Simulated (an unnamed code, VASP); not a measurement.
# Cross-check of Be3BiP (antiperovskite type (invented)) between VASP and the unnamed code

Aim: how closely do two programs agree when they are given the same cell, functional and k mesh? The cell is generated by rule, not measured, and may not be a known phase. The cell is taken from a series of runs on this material, whose earlier steps may have relaxed, scaled, displaced or heated it; both programs get it as it stands.

Main program and level: unnamed code; plane waves, with VASP 6.6.1 beside it; LDA.

## Step 1: The starting structure

It takes space group Pm-3m (No. 221, cubic). Conventional cell: a = 4.606 Å, b = 4.606 Å, c = 4.606 Å, α = 90.00°, β = 90.00°, γ = 90.00°. Nearest to Bi lie 12 Be at 3.26 Å. Nearest to P lie 6 Be at 2.30 Å. Nearest to Be lie 2 P at 2.30 Å. Farther neighbours are not listed.

Coordinates:

```cif
data_structure
_symmetry_space_group_name_H-M 'P 1'
_symmetry_Int_Tables_number 1
_cell_length_a 4.6060
_cell_length_b 4.6060
_cell_length_c 4.6060
_cell_angle_alpha 90.000
_cell_angle_beta 90.000
_cell_angle_gamma 90.000
_cell_volume 97.72
loop_
_atom_site_label
_atom_site_type_symbol
_atom_site_fract_x
_atom_site_fract_y
_atom_site_fract_z
_atom_site_occupancy
Bi1 Bi 0.00000 0.00000 0.00000 1
P2 P 0.50000 0.50000 0.50000 1
Be3 Be 0.50000 0.50000 0.00000 1
Be4 Be 0.50000 0.00000 0.50000 1
Be5 Be 0.00000 0.50000 0.50000 1
```

## Step 2: VASP: relaxation of cell and atoms, LDA

The relaxed volume is the usual yardstick between codes: in a stiff, nearly cubic crystal its relative difference is about their pressure difference at one cell divided by the bulk modulus.

Lines of VASP's logs that name or quote its potential files are left out.

Contents of INCAR:

```
SYSTEM = Be3BiP
PREC     = Accurate       ! precision mode
ENCUT    = 600            ! plane-wave cutoff, eV
EDIFF    = 1E-6           ! SCF threshold, eV
ISMEAR   = 0              ! smearing method
SIGMA    = 0.1            ! smearing width, eV
LREAL    = .False.        ! projectors in reciprocal space
LASPH    = .True.         ! aspherical terms in the spheres
NELM     = 60             ! most SCF steps
ALGO     = Normal         ! electronic algorithm
ISIF     = 3              ! what is computed and relaxed
LWAVE    = .False.        ! write WAVECAR
LCHARG   = .False.        ! write CHGCAR
GGA      = CA             ! functional
IBRION   = 2              ! ionic algorithm
NSW      = 100            ! ionic steps
EDIFFG   = -0.05          ! ionic threshold
```

Contents of POSCAR:

```
Be3BiP
1.0
    4.6060000000      0.0000000000      0.0000000000
    0.0000000000      4.6060000000      0.0000000000
    0.0000000000      0.0000000000      4.6060000000
Bi P Be
1 1 3
Direct
    0.0000000000      0.0000000000      0.0000000000
    0.5000000000      0.5000000000      0.5000000000
    0.5000000000      0.5000000000      0.0000000000
    0.5000000000      0.0000000000      0.5000000000
    0.0000000000      0.5000000000      0.5000000000
```

Contents of KPOINTS:

```
Automatic mesh
0
Gamma
  4 4 4
  0 0 0
```

The projector-augmented-wave data sets are Bi_d, P and Be (LDA family, release 64).

The run is started by

```bash
$ mpirun -np 1 vasp_std > vasp.out
```

Numbers of over 12 decimals in the logs are rounded to 6 here.

The log of the run:

```text
[banner, memory and clock lines left out]
POSCAR found type information on POSCAR BiP Be
 POSCAR found :  3 types and       5 ions
 LDA part: xc-table for (Slater(with rela. corr.)+CA(PZ))
 , standard interpolation
 POSCAR, INCAR and KPOINTS ok, starting setup
 FFT: planning ... GRIDC
 FFT: planning ... GRID_SOFT
 FFT: planning ... GRID
 WAVECAR not read
 entering main loop
N       E                     dE             d eps       ncg     rms          rms(c)
DAV:   1     0.170556849990E+03    0.17056E+03   -0.12979E+04   340   0.159E+03
DAV:   2    -0.420588124939E+01   -0.17476E+03   -0.17208E+03   358   0.350E+02
DAV:   3    -0.192282221817E+02   -0.15022E+02   -0.14733E+02   450   0.102E+02
DAV:   4    -0.197498739339E+02   -0.52165E+00   -0.51718E+00   431   0.187E+01
DAV:   5    -0.197628327827E+02   -0.12959E-01   -0.12955E-01   468   0.312E+00    0.469E+00
DAV:   6    -0.194568174364E+02    0.30602E+00   -0.96060E-01   376   0.395E+00    0.278E+00
DAV:   7    -0.194409791983E+02    0.15838E-01   -0.22892E-01   418   0.202E+00    0.132E+00
DAV:   8    -0.194370394916E+02    0.39397E-02   -0.26764E-02   420   0.741E-01    0.180E-01
DAV:   9    -0.194364626817E+02    0.57681E-03   -0.45834E-03   403   0.321E-01    0.107E-01
DAV:  10    -0.194365026953E+02   -0.40014E-04   -0.42383E-04   461   0.103E-01    0.670E-02
DAV:  11    -0.194365296651E+02   -0.26970E-04   -0.35267E-04   379   0.893E-02    0.683E-02
DAV:  12    -0.194365037441E+02    0.25921E-04   -0.74911E-05   409   0.405E-02    0.235E-02
DAV:  13    -0.194364991266E+02    0.46175E-05   -0.26923E-05   409   0.263E-02    0.652E-03
DAV:  14    -0.194364988865E+02    0.24004E-06   -0.23701E-06   348   0.811E-03
   1 F= -.19436499E+02 E0= -.19428798E+02  d E =-.194365E+02
       N       E                     dE             d eps       ncg     rms          rms(c)
DAV:   1    -0.342204901950E+02   -0.14784E+02   -0.29258E+02   433   0.179E+02    0.205E+01
DAV:   2    -0.217602078385E+02    0.12460E+02   -0.36413E+01   407   0.125E+02    0.657E+00
DAV:   3    -0.205736091327E+02    0.11866E+01   -0.56867E+00   441   0.289E+01    0.139E+00
DAV:   4    -0.205691228056E+02    0.44863E-02   -0.27011E-01   437   0.455E+00    0.613E-01
DAV:   5    -0.205809168054E+02   -0.11794E-01   -0.12627E-02   398   0.976E-01    0.418E-01
DAV:   6    -0.205903567889E+02   -0.94400E-02   -0.22658E-02   405   0.149E+00    0.739E-02
DAV:   7    -0.205902806422E+02    0.76147E-04   -0.15100E-03   373   0.340E-01    0.469E-02
DAV:   8    -0.205902862216E+02   -0.55793E-05   -0.11111E-04   373   0.783E-02    0.460E-02
DAV:   9    -0.205902750740E+02    0.11148E-04   -0.35152E-05   374   0.338E-02    0.350E-02
DAV:  10    -0.205902769033E+02   -0.18293E-05   -0.40682E-05   357   0.274E-02    0.176E-02
DAV:  11    -0.205902750850E+02    0.18183E-05   -0.62343E-06   348   0.170E-02    0.985E-03
DAV:  12    -0.205902748031E+02    0.28188E-06   -0.10643E-06   182   0.746E-03
   2 F= -.20590275E+02 E0= -.20587051E+02  d E =-.115378E+01
       N       E                     dE             d eps       ncg     rms          rms(c)
DAV:   1    -0.206360613571E+02   -0.45786E-01   -0.11028E+00   429   0.144E+01    0.103E+00
DAV:   2    -0.206005433151E+02    0.35518E-01   -0.81036E-02   414   0.404E+00    0.416E-01
DAV:   3    -0.205949578848E+02    0.55854E-02   -0.25049E-02   464   0.207E+00    0.489E-02
DAV:   4    -0.205948850987E+02    0.72786E-04   -0.83883E-04   353   0.215E-01    0.286E-02
DAV:   5    -0.205948969907E+02   -0.11892E-04   -0.10630E-04   494   0.126E-01    0.244E-02
DAV:   6    -0.205948962128E+02    0.77785E-06   -0.20620E-05   345   0.425E-02    0.621E-03
DAV:   7    -0.205948960425E+02    0.17027E-06   -0.38025E-06   294   0.179E-02
   3 F= -.20594896E+02 E0= -.20591670E+02  d E =-.115840E+01
[... lines that VASP prints between these steps are left out, but for these:]
 reached required accuracy - stopping structural energy minimisation
```

Hardware: 1 MPI rank of an x86-64 processor (model not recorded), shared host.

From OUTCAR (step 2):

```text
 ion  position               nearest neighbor table
   1  0.000  0.000  0.000-
   2  0.500  0.500  0.500-   3 2.30   4 2.30   5 2.30   3 2.30   4 2.30   5 2.30
   3  0.500  0.500  0.000-   2 2.30   2 2.30
   4  0.500  0.000  0.500-   2 2.30   2 2.30
   5  0.000  0.500  0.500-   2 2.30   2 2.30

----------------------------------------------------------------------------------------

  volume of cell :      97.7174

  direct lattice vectors                    reciprocal lattice vectors
     4.606000000  0.000000000  0.000000000     0.217108120  0.000000000  0.000000000
     0.000000000  4.606000000  0.000000000     0.000000000  0.217108120  0.000000000
     0.000000000  0.000000000  4.606000000     0.000000000  0.000000000  0.217108120

 Following reciprocal coordinates:
            Coordinates               Weight
  0.000000  0.000000  0.000000      1.000000
  0.250000  0.000000  0.000000      6.000000
  0.500000  0.000000  0.000000      3.000000
  0.250000  0.250000  0.000000     12.000000
  0.500000  0.250000  0.000000     12.000000
  0.500000  0.500000  0.000000      3.000000
  0.250000  0.250000  0.250000      8.000000
  0.500000  0.250000  0.250000     12.000000
  0.500000  0.500000  0.250000      6.000000
  0.500000  0.500000  0.500000      1.000000
   k-points           NKPTS =     10   k-points in BZ     NKDIM =     10   number of bands    NBANDS=     17
   number of dos      NEDOS =    301   number of ions     NIONS =      5
   total plane-waves  NPLWV =  64000
   dimension x,y,z NGX =    40 NGY =   40 NGZ =   40
   dimension x,y,z NGXF=    80 NGYF=   80 NGZF=   80
   ions per type =               1   1   3
   NGX,Y,Z   is equivalent  to a cutoff of  14.44, 14.44, 14.44 a.u.
   NGXF,Y,Z  is equivalent  to a cutoff of  28.87, 28.87, 28.87 a.u.
 SYSTEM =  Be3BiP
[...]
--------------------------------------- Ionic step        3  -------------------------------------------

 number of electron      25.9999999 magnetization

 Free energy of the ion-electron system (eV)
  ---------------------------------------------------
  PAW double counting   =      2741.25531264    -2707.51007945
  entropy T*S    EENTRO =        -0.00645277
  ext. energy  EPLUGINS =         0.00000000
  ---------------------------------------------------
  free energy    TOTEN  =       -20.59489604 eV

  energy without entropy =      -20.58844327  energy(sigma->0) =      -20.59166966

 E-fermi :   6.9213

 val. band max:        6.8680461446   @ k =   0.5000   0.5000   0.0000
 cond. band min:       7.2620606253   @ k =   0.5000   0.5000   0.0000
 fundamental gap:      0.3940144807
 Fermi energy:         6.9212589577

 k-point     1 :       0.0000    0.0000    0.0000
  band No.  band energies     occupation
      1     -15.0825      2.00000
      2     -15.0825      2.00000
      3     -15.0726      2.00000
      4     -15.0726      2.00000
      5     -15.0726      2.00000
      6      -6.3722      2.00000
      7      -2.4526      2.00000
      8       1.4653      2.00000
      9       1.4653      2.00000
     10       1.4653      2.00000
     11       6.5177      2.00000
     12       6.5177      2.00000
     13       7.4634      0.00000
     14       7.4634      0.00000
     15       7.4634      0.00000
     16      10.2367      0.00000
     17      10.7518      0.00000

 k-point     2 :       0.2500    0.0000    0.0000
  band No.  band energies     occupation
      1     -15.0822      2.00000
      2     -15.0771      2.00000
      3     -15.0771      2.00000
      4     -15.0723      2.00000
      5     -15.0705      2.00000
      6      -5.9996      2.00000
      7      -3.2392      2.00000
      8       1.7827      2.00000
      9       1.7998      2.00000
     10       1.7998      2.00000
     11       5.2732      2.00000
     12       6.6095      1.99999
     13       6.6095      1.99999
     14       6.8334      1.78601
     15       8.5218      0.00000
     16       9.6346      0.00000
     17      10.2763      0.00000

 k-point     3 :       0.5000    0.0000    0.0000
  band No.  band energies     occupation
      1     -15.0820      2.00000
      2     -15.0815      2.00000
      3     -15.0815      2.00000
      4     -15.0719      2.00000
      5     -15.0584      2.00000
      6      -5.2748      2.00000
      7      -4.3230      2.00000
      8       2.2577      2.00000
      9       2.2577      2.00000
     10       2.4601      2.00000
     11       3.8013      2.00000
     12       5.6034      2.00000
     13       5.6034      2.00000
     14       7.4455      0.00000
     15       8.4742      0.00000
     16      10.9510      0.00000
     17      11.0197      0.00000

------------------------ aborting loop because EDIFF is reached ----------------------------------------

  FORCE on cell =-STRESS in cart. coord.  units (eV):
  Direction    XX          YY          ZZ          XY          YZ          ZX
  --------------------------------------------------------------------------------------
  augment   120.21963   120.21963   120.21963    -0.00000     0.00000    -0.00000
  -------------------------------------------------------------------------------------
  Total       -0.0540347     -0.0540347     -0.0540347      0.0000000      0.0000000      0.0000000
  in kB       -1.1468835     -1.1468835     -1.1468835      0.0000000      0.0000000      0.0000000
  external PRESSURE =      -1.1468835 kB  Pullay stress =       0.0000000 kB

 VOLUME and BASIS-vectors are now :
 -----------------------------------------------------------------------------
  energy-cutoff  :      600.00
  volume of cell :       75.49
      direct lattice vectors                 reciprocal lattice vectors
     4.226244175  0.000000000  0.000000000     0.236616712  0.000000000 -0.000000000
     0.000000000  4.226244175  0.000000000     0.000000000  0.236616712  0.000000000
     0.000000000  0.000000000  4.226244175    -0.000000000 -0.000000000  0.236616712

 POSITION                                       TOTAL-FORCE (eV/Angst)
 -----------------------------------------------------------------------------------
      0.00000      0.00000      0.00000        -0.000000      0.000000      0.000000
      2.11312      2.11312      2.11312         0.000000      0.000000      0.000000
      2.11312      2.11312      0.00000         0.000000      0.000000      0.000000
      2.11312      0.00000      2.11312        -0.000000      0.000000      0.000000
      0.00000      2.11312      2.11312         0.000000      0.000000      0.000000
 -----------------------------------------------------------------------------------
    total drift:                               -0.000000      0.000000      0.000000

  FREE ENERGIE OF THE ION-ELECTRON SYSTEM (eV)
  ---------------------------------------------------
  free  energy   TOTEN  =       -20.5948960425 eV

  energy  without entropy=      -20.5884432714  energy(sigma->0) =      -20.59166966

 reached required accuracy - stopping structural energy minimisation

[... 7 further parts left out ...]
```

CONTCAR:

```
Be3BiP
   1.00000000000000
     4.2262441745313888    0.0000000000000000    0.0000000000000000
     0.0000000000000000    4.2262441745313888    0.0000000000000000
     0.0000000000000000    0.0000000000000000    4.2262441745313888
  Bi              P               Be
     1     1     3
Direct
     0.0000000000000000    0.0000000000000000    0.0000000000000000
     0.5000000000000000    0.5000000000000000    0.5000000000000000
     0.5000000000000000    0.5000000000000000    0.0000000000000000
     0.5000000000000000    0.0000000000000000    0.5000000000000000
     0.0000000000000000    0.5000000000000000    0.5000000000000000
```

(Part 1 of 2 ends here.)

[Lines on the potential files, build, host, timing and source positions are cut from VASP's logs without a mark.]

[Logs are printed without paths, hosts, clocks, repeated set-up lines and the standing remarks that a program may print on its own settings, such as how far it seeks lower states.]

[Hosts, paths, dates, database ids (printed as entryN), source tags and the programs' standing remarks are cut or masked in the printed files.]

[VASP runs that did not converge can be left out without a line of their own.]
